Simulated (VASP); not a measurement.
# LaAs (F-43m) in VASP: single point with PBEsol

Aim: the single point of LaAs with PBEsol.

Everything below comes from runs of VASP 6.6.1. Logs are shortened: lines on timing, memory, paths and dates and some standing lists are left out, and cuts for length are marked.

## Step 1: The crystal as given

The structure is cubic, space group F-43m (No. 216). The conventional cell has a = 6.719 Å, b = 6.719 Å, c = 6.719 Å, α = 90.00°, β = 90.00°, γ = 90.00°. Around La (site symmetry -43m) lie 4 As at 2.91 Å. Around As (site symmetry -43m) lie 4 La at 2.91 Å.

The cell comes from a database or a generator and needn't be the stable form of this composition.

## Step 2: Single point, PBEsol

INCAR

```
SYSTEM = LaAs
PREC = Accurate
ENCUT = 520
EDIFF = 1E-6
ISMEAR = 0
SIGMA = 0.05
LREAL = .FALSE.
LASPH = .TRUE.
NELM = 80
ALGO = Normal
ISIF = 2
LWAVE = .FALSE.
LCHARG = .TRUE.
GGA = PS
LELF = .TRUE.
LVHAR = .TRUE.
NBANDS = 15
```

KPOINTS

```
Automatic mesh
0
G
  10 10 10
  0 0 0
```

POSCAR

```
LaAs
1.0
    0.0000000000      3.3596021713      3.3596021713
    3.3596021713      0.0000000000      3.3596021713
    3.3596021713      3.3596021713      0.0000000000
La As
1 1
Direct
    0.0000000000      0.0000000000      0.0000000000
    0.2500000000      0.2500000000      0.2500000000
```

Potentials or basis: VASP PAW PBE potentials, release 64 (La, As).

Run with:

```bash
> cat potpaw_PBE.64/La/POTCAR potpaw_PBE.64/As/POTCAR > POTCAR
> mpirun -np 1 vasp_std > vasp.out
```

OUTCAR:

```text
SYSTEM = LaAs
   PREC = Accurate
   ENCUT = 520
   EDIFF = 1E-6
   ISMEAR = 0
   LREAL = .FALSE.
   LASPH = .TRUE.
   NELM = 80
   ISIF = 2
   GGA = PS

 ion  position               nearest neighbor table
   1  0.000  0.000  0.000-   2 2.91   2 2.91   2 2.91   2 2.91
   2  0.250  0.250  0.250-   1 2.91   1 2.91   1 2.91   1 2.91

  LATTYP: Found a face centered cubic cell.
 ALAT       =     6.7192043426

  Lattice vectors:

 A1 = (   0.0000000000,   3.3596021713,   3.3596021713)
 A2 = (   3.3596021713,   0.0000000000,   3.3596021713)
 A3 = (   3.3596021713,   3.3596021713,   0.0000000000)

Analysis of symmetry for initial positions (statically):
=====================================================================
 Subroutine PRICEL returns:
 Original cell was already a primitive cell.

 Routine SETGRP: Setting up the symmetry group for a
 face centered cubic supercell.

 Subroutine GETGRP returns: Found 24 space group operations
 (whereof 24 operations were pure point group operations)
 out of a pool of 48 trial point group operations.

The static configuration has the point symmetry T_d .

Analysis of symmetry for dynamics (positions and initial velocities):
=====================================================================
 Subroutine PRICEL returns:
 Original cell was already a primitive cell.

 Routine SETGRP: Setting up the symmetry group for a
 face centered cubic supercell.

 Subroutine GETGRP returns: Found 24 space group operations
 (whereof 24 operations were pure point group operations)
 out of a pool of 48 trial point group operations.

The dynamic configuration has the point symmetry T_d .

 Subroutine INISYM returns: Found 24 space group operations
 (whereof 24 operations are pure point group operations),
 and found     1 'primitive' translations

----------------------------------------------------------------------------------------

                                     Primitive cell

  volume of cell :      75.8392

  direct lattice vectors                    reciprocal lattice vectors
     0.000000000  3.359602171  3.359602171    -0.148827145  0.148827145  0.148827145
     3.359602171  0.000000000  3.359602171     0.148827145 -0.148827145  0.148827145
     3.359602171  3.359602171  0.000000000     0.148827145  0.148827145 -0.148827145

  length of vectors
     4.751194955  4.751194955  4.751194955     0.257776177  0.257776177  0.257776177

  position of ions in fractional coordinates (direct lattice)
     0.000000000  0.000000000  0.000000000
     0.250000000  0.250000000  0.250000000

  ion indices of the primitive-cell ions
   primitive index   ion index
[... 87 lines left out ...]
   EMIN   =  10.00;   EMAX   =-10.00  energy-range for DOS
   EFERMI =   0.00;   METHOD = LEGACY
   ISMEAR =     0;   SIGMA  =   0.05  broadening in eV -4-tet -1-fermi 0-gaus
   EFERMI_NEDOS =   21; number of points for ismear=-14 and -15
   IALGO  =     38    algorithm
   IMIX   =      4    mixing-type and parameters
     AMIX     =   0.40;   BMIX     =  1.00
     AMIX_MAG =   1.60;   BMIX_MAG =  1.00
  volume/ion in A,a.u.               =      37.92       255.89
  Fermi-wavevector in a.u.,A,eV,Ry     =   0.974579  1.841687 12.922867  0.949804
  Thomas-Fermi vector in A             =   2.105050
   LORBIT       =      0    0 simple, 1 ext, 2 COOP (PROOUT), +10 PAW based schemes
   GGA     = PS    functional components
   LHFCALC =     F    Hartree Fock is set to
   AEXX    =    0.0000 exact exchange contribution
   IVDW    =     0    specifies the selected vdW correction
   LEPSILON=     F    determine dielectric tensor
   LRPA    =     F    only Hartree local field effects (RPA)
 non-spin polarized calculation
 Gauss-broadening in eV      SIGMA  =   0.05
  energy-cutoff  :      520.00
  volume of cell :       75.84
 maximum number of plane-waves:      2085
   NGX = 17   NGY = 17   NGZ = 17

 number of electron      16.0000000 magnetization

 Free energy of the ion-electron system (eV)
  ---------------------------------------------------
  ext. energy  EPLUGINS =         0.00000000
  ---------------------------------------------------
  free energy    TOTEN  =       -12.39284295 eV

  energy without entropy =      -12.39284295  energy(sigma->0) =      -12.39284295

 E-fermi :   3.6528     XC(G=0):  -8.4077

 val. band max:        3.3712487192   @ k =  -0.3000   0.5000   0.2000
 cond. band min:       4.7081689300   @ k =  -0.3000   0.5000   0.2000
 fundamental gap:      1.3369202108
 Fermi energy:         3.6527671025

 k-point     1 :       0.0000    0.0000    0.0000
  band No.  band energies     occupation
      1     -28.6280      2.00000
      2     -12.2918      2.00000
      3     -12.2918      2.00000
      4     -12.2918      2.00000
      5      -5.7295      2.00000
      6       2.1248      2.00000
      7       2.1248      2.00000
      8       2.1248      2.00000
      9       4.8668      0.00000
     10       6.1162      0.00000
     11       6.1162      0.00000
     12       6.1162      0.00000
     13       6.2912      0.00000
     14       6.2931      0.00000
[... 401 lines left out ...]
      2     -12.5552      2.00000
      3     -12.3668      2.00000
      4     -12.3591      2.00000
      5      -5.1317      2.00000
      6       1.4842      2.00000
      7       2.9425      2.00000
      8       2.9762      2.00000
      9       4.8763      0.00000
     10       5.9493      0.00000
     11       6.0684      0.00000
     12       6.1640      0.00000
     13       6.1808      0.00000
     14       6.2927      0.00000
     15       6.3521      0.00000

 [... further k-points ...]

------------------------ aborting loop because EDIFF is reached ----------------------------------------

  FORCE on cell =-STRESS in cart. coord.  units (eV):
  Direction    XX          YY          ZZ          XY          YZ          ZX
  --------------------------------------------------------------------------------------
  -------------------------------------------------------------------------------------
  Total        0.0188340      0.0188340      0.0188340     -0.0000000      0.0000000     -0.0000000
  in kB        0.3978870      0.3978870      0.3978870     -0.0000000      0.0000000     -0.0000000
  external PRESSURE =       0.3978870 kB  Pullay stress =       0.0000000 kB

 VOLUME and BASIS-vectors are now :
 -----------------------------------------------------------------------------
  energy-cutoff  :      520.00
  volume of cell :       75.84
      direct lattice vectors                 reciprocal lattice vectors
     0.000000000  3.359602171  3.359602171    -0.148827145  0.148827145  0.148827145
     3.359602171  0.000000000  3.359602171     0.148827145 -0.148827145  0.148827145
     3.359602171  3.359602171  0.000000000     0.148827145  0.148827145 -0.148827145

 POSITION                                       TOTAL-FORCE (eV/Angst)
 -----------------------------------------------------------------------------------
      0.00000      0.00000      0.00000         0.000000      0.000000      0.000000
      1.67980      1.67980      1.67980        -0.000000     -0.000000     -0.000000
 -----------------------------------------------------------------------------------
    total drift:                                0.000000      0.000000     -0.000000

  FREE ENERGIE OF THE ION-ELECTRON SYSTEM (eV)
  ---------------------------------------------------
  free  energy   TOTEN  =       -12.3928429469 eV

  energy  without entropy=      -12.3928429469  energy(sigma->0) =      -12.39284295
```

OSZICAR:

```text
N       E                     dE             d eps       ncg     rms          rms(c)
DAV:   1     0.140320270618E+03    0.14032E+03   -0.55497E+03  1410   0.122E+03
DAV:   2     0.361535676949E+01   -0.13670E+03   -0.12623E+03  1830   0.185E+02
DAV:   3    -0.124138593319E+02   -0.16029E+02   -0.15742E+02  2058   0.108E+02
DAV:   4    -0.130948124986E+02   -0.68095E+00   -0.67675E+00  2680   0.166E+01
DAV:   5    -0.131200341383E+02   -0.25222E-01   -0.25215E-01  1832   0.305E+00    0.386E+00
DAV:   6    -0.124739256913E+02    0.64611E+00   -0.16791E+00  1997   0.503E+00    0.216E+00
DAV:   7    -0.123923851882E+02    0.81541E-01   -0.32178E-01  2423   0.252E+00    0.967E-01
DAV:   8    -0.123923117132E+02    0.73475E-04   -0.54272E-02  2725   0.201E+00    0.247E-01
DAV:   9    -0.123926736834E+02   -0.36197E-03   -0.15464E-02  2744   0.983E-01    0.122E-01
DAV:  10    -0.123926597725E+02    0.13911E-04   -0.20261E-03  1812   0.236E-01    0.630E-02
DAV:  11    -0.123928213141E+02   -0.16154E-03   -0.84225E-04  2792   0.197E-01    0.249E-02
DAV:  12    -0.123928260902E+02   -0.47761E-05   -0.50524E-05  2336   0.529E-02    0.185E-02
DAV:  13    -0.123928378858E+02   -0.11796E-04   -0.80396E-05  2041   0.632E-02    0.547E-03
DAV:  14    -0.123928423078E+02   -0.44220E-05   -0.34138E-05  2378   0.303E-02    0.491E-03
DAV:  15    -0.123928429469E+02   -0.63904E-06   -0.19664E-06  1779   0.942E-03
   1 F= -.12392843E+02 E0= -.12392843E+02  d E =-.632078E-17
```

It took 1.8 min on 1 thread of AMD EPYC 7R13, shared host; peak memory 0.22 GiB.

What came out:

```yaml
Free_energy: -12.3928 eV
Pressure: 0.0 GPa
Band_gap_on_the_k_mesh: 1.34 eV, direct
```

Caveat: the PAW data sets were made with another functional, which shifts forces and pressure a little; spin-orbit coupling is left out, which moves the levels of the heavy elements.
